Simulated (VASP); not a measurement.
Input for VASP

### INCAR
```
SYSTEM = MgS
PREC = Accurate
ENCUT = 400
EDIFF = 1E-6
NELM = 25
ALGO = VeryFast
LREAL = .FALSE.
LASPH = .TRUE.
ISMEAR = 0
SIGMA = 0.05
GGA = PE
LWAVE = .FALSE.
LCHARG = .FALSE.
ISIF = 2
HFSCREEN = 0.2
AEXX = 0.25
LHFCALC = .TRUE.
PRECFOCK = Fast
ISYM = 3
```

### POSCAR
```
MgS
1
    0.0000000000     2.6520000000     2.6520000000
    2.6520000000     0.0000000000     2.6520000000
    2.6520000000     2.6520000000     0.0000000000
Mg S
1 1
Direct
  0.0000000000   0.0000000000   0.0000000000
  0.5000000000   0.5000000000   0.5000000000
```

### KPOINTS
```
Automatic mesh
0
Gamma
2 2 2
0 0 0
```

POTCAR, in this order: Mg S (PBE.64 set). Program: vasp_std.

Output

standard output:
```
 POSCAR found type information on POSCAR MgS
 POSCAR found :  2 types and       2 ions
 Reading from existing POTCAR
 Reading from existing POTCAR
 LDA part: xc-table for (Slater+PW92), standard interpolation
 POSCAR, INCAR and KPOINTS ok, starting setup
 WAVECAR not read
 entering main loop
       N       E                     dE             d eps       ncg     rms          rms(c)
RMM:   1    -0.200408676478E+03   -0.20041E+03   -0.16358E+03    24   0.518E+02
RMM:   2    -0.236578214820E+03   -0.36170E+02   -0.33400E+02    24   0.116E+02
RMM:   3    -0.245112228607E+03   -0.85340E+01   -0.91918E+01    24   0.559E+01
RMM:   4    -0.250427057635E+03   -0.53148E+01   -0.41164E+01    24   0.419E+01
RMM:   5    -0.249618499350E+03    0.80856E+00   -0.93210E+00    24   0.188E+01
RMM:   6    -0.249368397439E+03    0.25010E+00   -0.33181E+00    24   0.119E+01
RMM:   7    -0.249298312770E+03    0.70085E-01   -0.20211E+00    24   0.787E+00
RMM:   8    -0.249277379955E+03    0.20933E-01   -0.18108E+00    24   0.668E+00
RMM:   9    -0.249285553922E+03   -0.81740E-02   -0.18546E+00    67   0.583E+00
RMM:  10    -0.249305303104E+03   -0.19749E-01   -0.19127E+00    66   0.518E+00
RMM:  11    -0.249330378378E+03   -0.25075E-01   -0.19060E+00    70   0.493E+00
RMM:  12    -0.249334112507E+03   -0.37341E-02   -0.19098E+00    72   0.481E+00    0.410E+00
RMM:  13     0.202908936606E+02    0.26963E+03   -0.14410E+01    92   0.219E+01    0.107E+01
RMM:  14     0.188366264026E+02   -0.14543E+01   -0.16316E+00    66   0.592E+00    0.360E+00
RMM:  15     0.190431357656E+02    0.20651E+00   -0.15576E+00    67   0.474E+00    0.123E+00
RMM:  16     0.190784862346E+02    0.35350E-01   -0.15505E+00    70   0.435E+00    0.576E-01
RMM:  17     0.190903597291E+02    0.11873E-01   -0.15536E+00    70   0.430E+00    0.381E-01
RMM:  18     0.190882636588E+02   -0.20961E-02   -0.15428E+00    72   0.423E+00    0.229E-01
RMM:  19     0.190888361263E+02    0.57247E-03   -0.15379E+00    73   0.418E+00    0.172E-01
RMM:  20     0.190872570313E+02   -0.15791E-02   -0.15316E+00    78   0.415E+00    0.938E-02
RMM:  21     0.190868650308E+02   -0.39200E-03   -0.15249E+00    76   0.409E+00    0.416E-02
RMM:  22     0.190868426713E+02   -0.22359E-04   -0.15166E+00    76   0.407E+00    0.296E-02
RMM:  23     0.190869147789E+02    0.72108E-04   -0.15143E+00    79   0.404E+00    0.269E-02
RMM:  24     0.190866213062E+02   -0.29347E-03   -0.15058E+00    76   0.402E+00    0.138E-02
RMM:  25     0.190867153766E+02    0.94070E-04   -0.15035E+00    76   0.401E+00

 -----------------------------------------------------------------------------
|                                                                             |
|           W    W    AA    RRRRR   N    N  II  N    N   GGGG   !!!           |
|           W    W   A  A   R    R  NN   N  II  NN   N  G    G  !!!           |
|           W    W  A    A  R    R  N N  N  II  N N  N  G       !!!           |
|           W WW W  AAAAAA  RRRRR   N  N N  II  N  N N  G  GGG   !            |
|           WW  WW  A    A  R   R   N   NN  II  N   NN  G    G                |
|           W    W  A    A  R    R  N    N  II  N    N   GGGG   !!!           |
|                                                                             |
|     The electronic self-consistency was not achieved in the given           |
|     number of steps (NELM). The forces and other quantities evaluated       |
|     might not be reliable so examine the results carefully. If you find     |
|     spurious results, we suggest increasing NELM, if you were close to      |
|     convergence or switching to a different ALGO or adjusting the           |
|     density mixing parameters otherwise.                                    |
|                                                                             |
 -----------------------------------------------------------------------------

   1 F= 0.19086715E+02 E0= 0.19086715E+02  d E =-.491786E-13
```

### OUTCAR
```
------------------------ aborting loop EDIFF was not reached (unconverged)  ----------------------------
  FORCE on cell =-STRESS in cart. coord.  units (eV):
  Direction    XX          YY          ZZ          XY          YZ          ZX
  --------------------------------------------------------------------------------------
  Total       -0.5008795     -0.5008795     -0.5008795      0.0000000      0.0000000      0.0000000
  in kB      -21.5126197    -21.5126197    -21.5126197      0.0000000      0.0000000      0.0000000
  external PRESSURE =     -21.5126197 kB  Pullay stress =       0.0000000 kB
  volume of cell :       37.30
      direct lattice vectors                 reciprocal lattice vectors
     0.000000000  2.652000000  2.652000000    -0.188536953  0.188536953  0.188536953
     2.652000000  0.000000000  2.652000000     0.188536953 -0.188536953  0.188536953
     2.652000000  2.652000000  0.000000000     0.188536953  0.188536953 -0.188536953
 POSITION                                       TOTAL-FORCE (eV/Angst)
 -----------------------------------------------------------------------------------
      0.00000      0.00000      0.00000         0.000000      0.000000      0.000000
      2.65200      2.65200      2.65200         0.000000      0.000000      0.000000
 -----------------------------------------------------------------------------------
    total drift:                                0.001099     -0.000876      0.007162
  FREE ENERGIE OF THE ION-ELECTRON SYSTEM (eV)
  ---------------------------------------------------
  free  energy   TOTEN  =        19.0867153766 eV

  energy  without entropy=       19.0867153766  energy(sigma->0) =       19.08671538

  exchange ACFDT corr.  =        -0.00000000  see jH, gK, PRB 81, 115126
```
(Selected blocks of OUTCAR.)

Task: Read the log: what went wrong, and how is it fixed?

Result: The cause: a hybrid functional was run with ALGO = VeryFast. Convergence was not reached. Against the sound run, the energy per atom (σ→0) rises by 13.907 eV/atom; the pressure falls by 3.03 GPa; the band gap decreases by 1.89 eV. To mend it, set ALGO = Normal.

The mended run (HSE06 screened hybrid, plane waves, VASP's PBE PAW potentials (set 64)) converges, and its OSZICAR ends with
```
   1 F= -.87270743E+01 E0= -.87270743E+01  d E =-.127181E-14
```

The compound is MgS in the rock salt structure. The cell was not relaxed at this level.
